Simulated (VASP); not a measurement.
# MnSi with optB86b-vdW + U: from relaxation to properties, part 3 of 11

How well does optB86b-vdW + U reproduce what experiment finds for MnSi? The cell is relaxed first, and properties follow on it. The start is a cell from a database of measured crystal structures.

VASP 6.6.1; optB86b-vdW, DFT+U (Mn d 4 eV), spin-polarised from a ferromagnetic start; plane waves and PAW (Mn_pv, Si).

Still holding for the runs below: The magnetic state follows from one typed start and may not be the lowest. The k-mesh is coarse for a metal. A U on the itinerant d states of such a compound is hard to justify; it moves the bands at the Fermi level and favours large moments.

So far, moment of the cell, from the last line of the log (μB): step 2 (full relaxation (optB86b-vdW + U)) 13.6.

The database entry behind the starting cell differs from later determinations by our own check (0.1 to 0.3 % short, probably kX units), so it need not match the best structure at ambient conditions.

### 3. Second relaxation

A relaxation keeps the plane waves of the cell it began with, so it is repeated from the new cell, on a basis made for it.

File INCAR:

```
SYSTEM = MnSi
PREC = Accurate
ENCUT = 400
EDIFF = 1E-06
NELM = 100
ISMEAR = 0
SIGMA = 0.05
LREAL = .FALSE.
ALGO = Normal
GGA = MK
AGGAC = 0
LUSE_VDW = .TRUE.
PARAM1 = 0.1234
PARAM2 = 1
LASPH = .TRUE.
NBANDS = 56
ISPIN = 2
MAGMOM = 4 4 4 4 0 0 0 0
LDAU = .TRUE.
LDAUTYPE = 2
LDAUL = 2 -1
LDAUU = 4 0
LDAUJ = 0 0
LDAUPRINT = 1
LMAXMIX = 4
LORBIT = 11
LWAVE = .FALSE.
LCHARG = .FALSE.
KPAR = 4
IBRION = 2
NSW = 60
ISIF = 3
EDIFFG = -0.01
```

File POSCAR:

```
MnSi
1.0
    4.8961179131      0.0000000000      0.0000000000
    0.0000000000      4.8961179131      0.0000000000
    0.0000000000      0.0000000000      4.8961179131
Mn Si
4 4
Direct
    0.1443578446      0.1443578446      0.1443578446
    0.3556421554      0.8556421554      0.6443578446
    0.6443578446      0.3556421554      0.8556421554
    0.8556421554      0.6443578446      0.3556421554
    0.8441625331      0.8441625331      0.8441625331
    0.6558374669      0.1558374669      0.3441625331
    0.3441625331      0.6558374669      0.1558374669
    0.1558374669      0.3441625331      0.6558374669
```

File KPOINTS:

```
Automatic mesh
0
Gamma
5 5 5
0 0 0
```

The projector-augmented-wave data sets are Mn_pv and Si (PBE family, release 64).

Run with:

```sh
> mpirun -np 4 vasp_std
```

Log:

```text
[banner, memory and clock lines left out]
running    4 mpi-ranks, on    1 nodes
 distrk:  each k-point on    1 cores,    4 groups
 distr:  one band on    1 cores,    1 groups

 POSCAR found type information on POSCAR MnSi
 POSCAR found :  2 types and       8 ions
 [... a notice as in an earlier step ...]

 [... a notice as in an earlier step ...]

 LDA part: xc-table for (Slater+PW92), standard interpolation
 POSCAR, INCAR and KPOINTS ok, starting setup
 FFT: planning ... GRIDC
 FFT: planning ... GRID_SOFT
 FFT: planning ... GRID
 WAVECAR not read
 entering main loop
       N       E                     dE             d eps       ncg     rms          rms(c)
DAV:   1     0.700620945497E+03    0.70062E+03   -0.30515E+04  2584   0.114E+03
DAV:   2     0.152503148819E+02   -0.68537E+03   -0.64492E+03  2480   0.369E+02
DAV:   3    -0.307076029822E+02   -0.45958E+02   -0.44200E+02  2688   0.108E+02
DAV:   4    -0.317700163585E+02   -0.10624E+01   -0.10563E+01  2848   0.157E+01
DAV:   5    -0.317863886648E+02   -0.16372E-01   -0.16370E-01  2664   0.221E+00    0.264E+01
DAV:   6    -0.334062110939E+02   -0.16198E+01   -0.46018E+01  2656   0.568E+01    0.313E+01
DAV:   7    -0.294587786819E+02    0.39474E+01   -0.13332E+01  2648   0.318E+01    0.110E+01
DAV:   8    -0.298283856269E+02   -0.36961E+00   -0.88162E-01  3008   0.419E+00    0.640E+00
DAV:   9    -0.297061617032E+02    0.12222E+00   -0.30642E-01  2944   0.361E+00    0.460E+00
DAV:  10    -0.298133318136E+02   -0.10717E+00   -0.86875E-02  2744   0.200E+00    0.257E+00
DAV:  11    -0.298567902779E+02   -0.43458E-01   -0.32616E-02  3032   0.109E+00    0.644E-01
DAV:  12    -0.298592037711E+02   -0.24135E-02   -0.50918E-03  2712   0.327E-01    0.396E-01
DAV:  13    -0.298603397917E+02   -0.11360E-02   -0.51566E-04  2872   0.113E-01    0.162E-01
DAV:  14    -0.298604066400E+02   -0.66848E-04   -0.11588E-04  3000   0.633E-02    0.107E-01
DAV:  15    -0.298604071778E+02   -0.53782E-06   -0.11114E-04  2736   0.557E-02    0.787E-02
DAV:  16    -0.298604607633E+02   -0.53586E-04   -0.29050E-05  2560   0.367E-02    0.349E-02
DAV:  17    -0.298604713320E+02   -0.10569E-04   -0.87260E-06  2640   0.155E-02    0.134E-02
DAV:  18    -0.298604736070E+02   -0.22750E-05   -0.13791E-06  1896   0.547E-03    0.319E-03
DAV:  19    -0.298604740588E+02   -0.45175E-06   -0.21678E-07  1368   0.239E-03
   1 F= -.29860474E+02 E0= -.29856908E+02  d E =-.298605E+02  mag=    13.5677
 curvature:   0.00 expect dE= 0.000E+00 dE for cont linesearch  0.000E+00
 trial: gam= 0.00000 g(F)=  0.167E-05 g(S)=  0.102E-02 ort = 0.000E+00 (trialstep = 0.100E+01)
 search vector abs. value=  0.102E-02
 bond charge predicted
       N       E                     dE             d eps       ncg     rms          rms(c)
DAV:   1    -0.298847896945E+02   -0.24316E-01   -0.27616E-01  2648   0.443E+00    0.148E+00
DAV:   2    -0.298672617507E+02    0.17528E-01   -0.11417E-01  2688   0.315E+00    0.158E+00
DAV:   3    -0.298616933525E+02    0.55684E-02   -0.10010E-02  2672   0.985E-01    0.249E-01
DAV:   4    -0.298611334663E+02    0.55989E-03   -0.11268E-03  2888   0.207E-01    0.134E-01
DAV:   5    -0.298609329071E+02    0.20056E-03   -0.74634E-04  2648   0.132E-01    0.385E-02
DAV:   6    -0.298609261685E+02    0.67387E-05   -0.31799E-05  2600   0.255E-02    0.237E-02
DAV:   7    -0.298609272405E+02   -0.10721E-05   -0.77204E-06  2536   0.149E-02    0.113E-02
DAV:   8    -0.298609272571E+02   -0.16527E-07   -0.74132E-07  1664   0.403E-03
   2 F= -.29860927E+02 E0= -.29857581E+02  d E =-.453198E-03  mag=    13.5557
 trial-energy change:   -0.000453  1 .order   -0.000446   -0.001019    0.000126
 step:   0.8934(harm=  0.8899)  dis= 0.00007  next Energy=   -29.860934 (dE=-0.460E-03)
 reached required accuracy - stopping structural energy minimisation
```

It took 82 s on 4 MPI ranks of Intel Xeon 6975P-C (Granite Rapids), shared host; peak memory 1.8 GiB; 5.3 min of CPU time.

Parts of OUTCAR (step 3):

```text
  LATTYP: Found a simple cubic cell.
 ALAT       =     4.8961179131

 Found     11 irreducible k-points:

   dimension x,y,z NGX =    32 NGY =   32 NGZ =   32
   dimension x,y,z NGXF=    64 NGYF=   64 NGZF=   64

   ENCUT  =  400.0 eV  29.40 Ry    5.42 a.u.   7.98  7.98  7.98*2*pi/ulx,y,z

   NELECT =      68.0000    total number of electrons

atom =   1  type =  1  l = 2

 onsite density matrix

spin component  1

  0.8849 -0.0096 -0.0030 -0.0096 -0.0004
 -0.0096  0.8849  0.0018 -0.0096 -0.0024
 -0.0030  0.0018  0.8768  0.0012  0.0000
 -0.0096 -0.0096  0.0012  0.8849  0.0027
 -0.0004 -0.0024  0.0000  0.0027  0.8768

spin component  2

  0.1211  0.0066 -0.0046  0.0066  0.0118
  0.0066  0.1211 -0.0079  0.0066 -0.0099
 -0.0046 -0.0079  0.1440  0.0125 -0.0000
  0.0066  0.0066  0.0125  0.1211 -0.0019
  0.0118 -0.0099 -0.0000 -0.0019  0.1440

 occupancies and eigenvectors

  o =  0.1079  v =  0.0000  0.0000  0.0000  0.0000  0.0000  0.6261  0.0448  0.3221 -0.6708 -0.2285      0.0000  0.0000  0.0000  0.0000  0.0000  0.0000  0.0000  0.0000  0.0000  0.0000
  o =  0.1079  v =  0.0000  0.0000  0.0000  0.0000  0.0000  0.4131 -0.7488 -0.2285  0.3356 -0.3221      0.0000  0.0000  0.0000  0.0000  0.0000  0.0000  0.0000  0.0000  0.0000  0.0000
  o =  0.1342  v =  0.0000  0.0000  0.0000  0.0000  0.0000 -0.5774 -0.5774 -0.0000 -0.5774 -0.0000      0.0000  0.0000  0.0000  0.0000  0.0000  0.0000  0.0000  0.0000  0.0000  0.0000
  o =  0.1507  v =  0.0000  0.0000  0.0000  0.0000  0.0000 -0.0639  0.3057 -0.7734 -0.2418 -0.4959      0.0000  0.0000  0.0000  0.0000  0.0000  0.0000  0.0000  0.0000  0.0000  0.0000
  o =  0.1507  v =  0.0000  0.0000  0.0000  0.0000  0.0000  0.3161 -0.1027 -0.4959 -0.2134  0.7734      0.0000  0.0000  0.0000  0.0000  0.0000  0.0000  0.0000  0.0000  0.0000  0.0000
  o =  0.8657  v =  0.5774  0.5774 -0.0000  0.5774  0.0000  0.0000  0.0000  0.0000  0.0000  0.0000      0.0000  0.0000  0.0000  0.0000  0.0000  0.0000  0.0000  0.0000  0.0000  0.0000
  o =  0.8760  v =  0.1239 -0.1472  0.8363  0.0233 -0.5128  0.0000  0.0000  0.0000  0.0000  0.0000      0.0000  0.0000  0.0000  0.0000  0.0000  0.0000  0.0000  0.0000  0.0000  0.0000
  o =  0.8760  v =  0.0985  0.0581  0.5128 -0.1566  0.8363  0.0000  0.0000  0.0000  0.0000  0.0000      0.0000  0.0000  0.0000  0.0000  0.0000  0.0000  0.0000  0.0000  0.0000  0.0000
  o =  0.8953  v = -0.7478  0.6225  0.1881  0.1254 -0.0470  0.0000  0.0000  0.0000  0.0000  0.0000      0.0000  0.0000  0.0000  0.0000  0.0000  0.0000  0.0000  0.0000  0.0000  0.0000
  o =  0.8953  v = -0.2870 -0.5041  0.0470  0.7911  0.1881  0.0000  0.0000  0.0000  0.0000  0.0000      0.0000  0.0000  0.0000  0.0000  0.0000  0.0000  0.0000  0.0000  0.0000  0.0000

atom =   2  type =  1  l = 2

 onsite density matrix

spin component  1

  0.8849  0.0096 -0.0030  0.0096 -0.0004
  0.0096  0.8849 -0.0018 -0.0096  0.0024
 -0.0030 -0.0018  0.8768 -0.0012  0.0000
  0.0096 -0.0096 -0.0012  0.8849 -0.0027
 -0.0004  0.0024  0.0000 -0.0027  0.8768

spin component  2

  0.1211 -0.0066 -0.0046 -0.0066  0.0118
 -0.0066  0.1211  0.0079  0.0066  0.0099
 -0.0046  0.0079  0.1440 -0.0125 -0.0000
 -0.0066  0.0066 -0.0125  0.1211  0.0019
  0.0118  0.0099 -0.0000  0.0019  0.1440

 occupancies and eigenvectors

  o =  0.1079  v =  0.0000  0.0000  0.0000  0.0000  0.0000 -0.1664  0.5503 -0.3907 -0.7166 -0.0578      0.0000  0.0000  0.0000  0.0000  0.0000  0.0000  0.0000  0.0000  0.0000  0.0000
  o =  0.1079  v =  0.0000  0.0000  0.0000  0.0000  0.0000  0.7314  0.5098  0.0578  0.2217 -0.3907      0.0000  0.0000  0.0000  0.0000  0.0000  0.0000  0.0000  0.0000  0.0000  0.0000
  o =  0.1342  v =  0.0000  0.0000  0.0000  0.0000  0.0000  0.5774 -0.5774  0.0000 -0.5774 -0.0000      0.0000  0.0000  0.0000  0.0000  0.0000  0.0000  0.0000  0.0000  0.0000  0.0000
  o =  0.1507  v =  0.0000  0.0000  0.0000  0.0000  0.0000  0.0910 -0.2224 -0.9154  0.3134 -0.0777      0.0000  0.0000  0.0000  0.0000  0.0000  0.0000  0.0000  0.0000  0.0000  0.0000
  o =  0.1507  v =  0.0000  0.0000  0.0000  0.0000  0.0000 -0.3094 -0.2335  0.0777 -0.0759 -0.9154      0.0000  0.0000  0.0000  0.0000  0.0000  0.0000  0.0000  0.0000  0.0000  0.0000
  o =  0.8657  v = -0.5774  0.5774 -0.0000  0.5774 -0.0000  0.0000  0.0000  0.0000  0.0000  0.0000      0.0000  0.0000  0.0000  0.0000  0.0000  0.0000  0.0000  0.0000  0.0000  0.0000
  o =  0.8760  v = -0.0241 -0.1475 -0.2655  0.1234  0.9444  0.0000  0.0000  0.0000  0.0000  0.0000      0.0000  0.0000  0.0000  0.0000  0.0000  0.0000  0.0000  0.0000  0.0000  0.0000
  o =  0.8760  v = -0.1564 -0.0574 -0.9444 -0.0991 -0.2655  0.0000  0.0000  0.0000  0.0000  0.0000      0.0000  0.0000  0.0000  0.0000  0.0000  0.0000  0.0000  0.0000  0.0000  0.0000
  o =  0.8953  v =  0.7154  0.6697 -0.1824  0.0458  0.0656  0.0000  0.0000  0.0000  0.0000  0.0000      0.0000  0.0000  0.0000  0.0000  0.0000  0.0000  0.0000  0.0000  0.0000  0.0000
  o =  0.8953  v =  0.3602 -0.4395 -0.0656  0.7997 -0.1824  0.0000  0.0000  0.0000  0.0000  0.0000      0.0000  0.0000  0.0000  0.0000  0.0000  0.0000  0.0000  0.0000  0.0000  0.0000

atom =   3  type =  1  l = 2

 onsite density matrix

spin component  1

  0.8849  0.0096  0.0030 -0.0096  0.0004
  0.0096  0.8849  0.0018  0.0096 -0.0024
  0.0030  0.0018  0.8768 -0.0012  0.0000
 -0.0096  0.0096 -0.0012  0.8849 -0.0027
  0.0004 -0.0024  0.0000 -0.0027  0.8768

[...]
o =  0.1342  v =  0.0000  0.0000  0.0000  0.0000  0.0000  0.5774  0.5774  0.0000 -0.5774 -0.0000      0.0000  0.0000  0.0000  0.0000  0.0000  0.0000  0.0000  0.0000  0.0000  0.0000
  o =  0.1507  v =  0.0000  0.0000  0.0000  0.0000  0.0000 -0.3153  0.2162 -0.1458 -0.0991  0.9071      0.0000  0.0000  0.0000  0.0000  0.0000  0.0000  0.0000  0.0000  0.0000  0.0000
  o =  0.1507  v =  0.0000  0.0000  0.0000  0.0000  0.0000  0.0676  0.2392  0.9071  0.3069  0.1458      0.0000  0.0000  0.0000  0.0000  0.0000  0.0000  0.0000  0.0000  0.0000  0.0000
  o =  0.8657  v =  0.5774  0.5774  0.0000 -0.5774 -0.0000  0.0000  0.0000  0.0000  0.0000  0.0000      0.0000  0.0000  0.0000  0.0000  0.0000  0.0000  0.0000  0.0000  0.0000  0.0000
  o =  0.8760  v =  0.1531 -0.0417 -0.9116  0.1114 -0.3625  0.0000  0.0000  0.0000  0.0000  0.0000      0.0000  0.0000  0.0000  0.0000  0.0000  0.0000  0.0000  0.0000  0.0000  0.0000
  o =  0.8760  v =  0.0402 -0.1527 -0.3625 -0.1125  0.9116  0.0000  0.0000  0.0000  0.0000  0.0000      0.0000  0.0000  0.0000  0.0000  0.0000  0.0000  0.0000  0.0000  0.0000  0.0000
  o =  0.8953  v = -0.7769  0.2197 -0.1809 -0.5573 -0.0696  0.0000  0.0000  0.0000  0.0000  0.0000      0.0000  0.0000  0.0000  0.0000  0.0000  0.0000  0.0000  0.0000  0.0000  0.0000
  o =  0.8953  v = -0.1949  0.7703 -0.0696  0.5754  0.1809  0.0000  0.0000  0.0000  0.0000  0.0000      0.0000  0.0000  0.0000  0.0000  0.0000  0.0000  0.0000  0.0000  0.0000  0.0000

 E-fermi :   8.9473

 spin component 1
 k-point     1 :       0.0000    0.0000    0.0000
  band No.  band energies     occupation
    ...
     35       5.8389      1.00000
     36       5.8389      1.00000
     37       6.3973      1.00000
     38       6.3973      1.00000
     39       6.3973      1.00000
     40       9.2348      0.00000
     41       9.2348      0.00000
     42       9.2348      0.00000
     43      10.0720      0.00000
     44      10.0720      0.00000
    ...

 k-point     2 :       0.2000    0.0000    0.0000
  band No.  band energies     occupation
    ...
     37       6.3291      1.00000
     38       6.3891      1.00000
     39       7.7240      1.00000
     40       8.2250      1.00000
     41       8.5670      1.00000
     42       9.0213      0.01819
     43       9.2365      0.00000
     44      10.5078      0.00000
     45      10.9914      0.00000
     46      11.0529      0.00000
    ...

 k-point     3 :       0.4000    0.0000    0.0000
  band No.  band energies     occupation
    ...
     38       6.3499      1.00000
     39       7.7209      1.00000
     40       8.0035      1.00000
     41       8.0300      1.00000
     42       8.1141      1.00000
     43      10.1966      0.00000
     44      11.0530      0.00000
     45      11.4805      0.00000
     46      11.4876      0.00000
     47      11.9527      0.00000
    ...

 k-point     4 :       0.2000    0.2000    0.0000
  band No.  band energies     occupation
    ...
     37       6.3458      1.00000
     38       6.7496      1.00000
     39       7.6066      1.00000
     40       8.1670      1.00000
     41       8.4661      1.00000
     42       9.1536      0.00000
     43       9.3931      0.00000
     44       9.8227      0.00000
     45      11.0230      0.00000
     46      11.3615      0.00000
    ...

Total vdW correction in eV:     10.6228351

  Total        0.0300890      0.0300890      0.0300890      0.0000000      0.0000000      0.0000000
  in kB        0.4125026      0.4125026      0.4125026      0.0000000      0.0000000      0.0000000
  external PRESSURE =       0.4125026 kB  Pullay stress =       0.0000000 kB

  energy-cutoff  :      400.00
  volume of cell :      116.87
      direct lattice vectors                 reciprocal lattice vectors
     4.889117591 -0.000000000  0.000000000     0.204535886  0.000000000  0.000000000
    -0.000000000  4.889117591  0.000000000     0.000000000  0.204535886  0.000000000
     0.000000000 -0.000000000  4.889117591     0.000000000  0.000000000  0.204535886

 POSITION                                       TOTAL-FORCE (eV/Angst)
 -----------------------------------------------------------------------------------
      0.70582      0.70582      0.70582         0.001688      0.001688      0.001688
      1.73874      4.18330      3.15037        -0.001688     -0.001688      0.001688
      3.15037      1.73874      4.18330         0.001688     -0.001688     -0.001688
      4.18330      3.15037      1.73874        -0.001688      0.001688     -0.001688
      4.12728      4.12728      4.12728         0.002668      0.002668      0.002668
      3.20639      0.76183      1.68273        -0.002668     -0.002668      0.002668
      1.68273      3.20639      0.76183         0.002668     -0.002668     -0.002668
      0.76183      1.68273      3.20639        -0.002668      0.002668     -0.002668
 -----------------------------------------------------------------------------------
    total drift:                                0.000001      0.000000      0.000000

  FREE ENERGIE OF THE ION-ELECTRON SYSTEM (eV)
  ---------------------------------------------------
  free  energy   TOTEN  =       -29.8609272571 eV

  energy  without entropy=      -29.8542348466  energy(sigma->0) =      -29.85758105

Total vdW correction in eV:     10.6227680

 total charge
# of ion       s       p       d       tot
------------------------------------------
    1        0.291   6.276   5.035  11.602
    2        0.291   6.276   5.035  11.602
    3        0.291   6.276   5.035  11.602
    4        0.291   6.276   5.035  11.602
    5        0.797   0.816   0.000   1.613
    6        0.797   0.816   0.000   1.613
    7        0.797   0.816   0.000   1.613
    8        0.797   0.816   0.000   1.613
--------------------------------------------------
tot          4.353  28.368  20.140  52.861

 magnetization (x)
# of ion       s       p       d       tot
------------------------------------------
    1        0.004   0.000   3.750   3.754
    2        0.004   0.000   3.750   3.754
    3        0.004   0.000   3.750   3.754
    4        0.004   0.000   3.750   3.754
    5       -0.022  -0.160   0.000  -0.182
    6       -0.022  -0.160   0.000  -0.182
    7       -0.022  -0.160   0.000  -0.182
    8       -0.022  -0.160   0.000  -0.182
--------------------------------------------------
tot         -0.072  -0.641  14.999  14.286

[... 5 parts as in an earlier step ...]

[... 10 further parts left out ...]
```

CONTCAR:

```
MnSi
   1.00000000000000
     4.8891175909583122   -0.0000000000000000    0.0000000000000000
    -0.0000000000000000    4.8891175909583122    0.0000000000000000
     0.0000000000000000   -0.0000000000000000    4.8891175909583122
  Mn              Si
     4     4
Direct
     0.1443646527785304    0.1443646527785304    0.1443646527785304
     0.3556353472214696    0.8556353472214695    0.6443646527785305
     0.6443646527785305    0.3556353472214696    0.8556353472214695
     0.8556353472214695    0.6443646527785305    0.3556353472214696
     0.8441778056886227    0.8441778056886227    0.8441778056886227
     0.6558221943113773    0.1558221943113773    0.3441778056886227
     0.3441778056886227    0.6558221943113773    0.1558221943113773
     0.1558221943113773    0.3441778056886227    0.6558221943113773
```

Relaxation path:

| step | energy less that of the first step (eV) | largest force (eV/Å) | pressure (GPa) | volume (Å³) |
| --- | --- | --- | --- | --- |
| 1 | 0.0000 | 0.0027 | -0.32 | 117.37 |
| 2 | -0.0005 | 0.0046 | 0.04 | 116.87 |

| conventional cell, symmetrised | before | after | change |
| --- | --- | --- | --- |
| a (Å) | 4.896 | 4.889 | -0.1 % |
| b (Å) | 4.896 | 4.889 | -0.1 % |
| c (Å) | 4.896 | 4.889 | -0.1 % |
| volume (Å³/atom) | 14.67 | 14.61 | -0.4 % |

The relaxed structure:

```xyz
8
Lattice="4.8891 0.0000 0.0000 0.0000 4.8891 0.0000 0.0000 0.0000 4.8891" Properties=species:S:1:pos:R:3 pbc="T T T"
Mn    0.7058    0.7058    0.7058
Mn    1.7387    4.1833    3.1504
Mn    3.1504    1.7387    4.1833
Mn    4.1833    3.1504    1.7387
Si    4.1273    4.1273    4.1273
Si    3.2064    0.7618    1.6827
Si    1.6827    3.2064    0.7618
Si    0.7618    1.6827    3.2064
```

This step gave:

```
free energy (TOTEN)                               : -29.86 eV
energy at zero smearing                           : -29.86 eV
Fermi energy                                      : 8.947 eV
pressure                                          : 0.04125 GPa
moment of the cell, from the last line of the log : 13.56 μB
SCF cycles over all ionic steps                   : 27
```

It ends with a largest force of 0.005 eV/Å and a pressure of 0.04 GPa.

(Continued in part 4 of 11.)

[Lines on the potential files, build, host, timing and source positions are cut from VASP's logs without a mark.]

[Logs are printed without paths, hosts, clocks, repeated set-up lines and the standing remarks that a program may print on its own settings, such as how far it seeks lower states.]

[Hosts, paths, dates, database ids (printed as entryN), source tags and the programs' standing remarks are cut or masked in the printed files.]

[A measured line is paired with the nearest computed mode of its activity, which favours agreement.]

[In band tables of VASP the shares of atoms and orbitals are scaled to a sum of 1 inside the atoms' spheres.]
